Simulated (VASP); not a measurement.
A convergence study with VASP on KMgF₃ (cubic perovskite): a few settings are varied, all else stays as given below, so the limit is that of these other settings. The cell's lengths are 1 % over those of the tabulated start and one atom is moved, so it is off equilibrium.

```
CELL_PARAMETERS angstrom
      4.02990     0.00000     0.00000
      0.00000     4.02990     0.00000
      0.00000     0.00000     4.02990
ATOMIC_POSITIONS crystal
  K  0.00000 0.00000 0.00000
  Mg 0.50000 0.50000 0.50000
  F  0.50000 0.00000 0.50000
  F  0.00000 0.50000 0.50000
  F  0.51504 0.50000 0.00000
```

Calculation: PBE GGA, VASP's PBE PAW potentials (set 64) (plane waves; VASP). The last row used: LREAL = Auto, 700 eV cut-off, 4×4×4 Γ-centred mesh, Gaussian smearing of 0.050 eV, potentials K_sv Mg F.

Gaps are read on the run's mesh, which can miss a band edge.

| setting | E (eV/atom) | pressure (GPa) | largest force (eV/Å) | gap on the mesh (eV) | plane waves |
|---|---|---|---|---|---|
| ENCUT = 400, LREAL = .FALSE., PREC = Normal | -4.9062 | -6.90 | 0.179 | 7.085 | 1213 |
| ENCUT = 500, LREAL = .FALSE., PREC = Normal | -4.8882 | 0.64 | 0.173 | 7.053 | 1674 |
| ENCUT = 600, LREAL = .FALSE., PREC = Normal | -4.8897 | 0.72 | 0.173 | 7.055 | 2272 |
| ENCUT = 700, LREAL = .FALSE., PREC = Normal | -4.8914 | 0.66 | 0.173 | 7.057 | 2800 |
| ENCUT = 500, LREAL = .FALSE., PREC = Accurate | -4.8881 | 0.64 | 0.173 | 7.053 | 1674 |
| ENCUT = 600, LREAL = .FALSE., PREC = Accurate | -4.8897 | 0.71 | 0.173 | 7.055 | 2272 |
| ENCUT = 400, LREAL = Auto, PREC = Normal | -4.9057 | -6.73 | 0.176 | 7.085 | 1213 |
| ENCUT = 500, LREAL = Auto, PREC = Normal | -4.8883 | 0.99 | 0.191 | 7.053 | 1674 |
| ENCUT = 600, LREAL = Auto, PREC = Normal | -4.8896 | 0.71 | 0.178 | 7.055 | 2272 |
| ENCUT = 700, LREAL = Auto, PREC = Normal | -4.8911 | 0.70 | 0.152 | 7.057 | 2800 |
| ENCUT = 400, LREAL = Auto, PREC = Accurate | -4.9039 | -7.04 | 0.178 | 7.085 | 1213 |
| ENCUT = 500, LREAL = Auto, PREC = Accurate | -4.8885 | 0.66 | 0.172 | 7.053 | 1674 |
| ENCUT = 600, LREAL = Auto, PREC = Accurate | -4.8898 | 0.71 | 0.174 | 7.055 | 2272 |
| ENCUT = 700, LREAL = Auto, PREC = Accurate | -4.8915 | 0.60 | 0.174 | 7.057 | 2800 |

Left out are rungs that failed or repeat a setting and relaxations that didn't move; long series are thinned to 24 rows.

The compound is KMgF3 in the cubic perovskite structure. The cell was not relaxed at this level, it is distorted from the ideal structure.
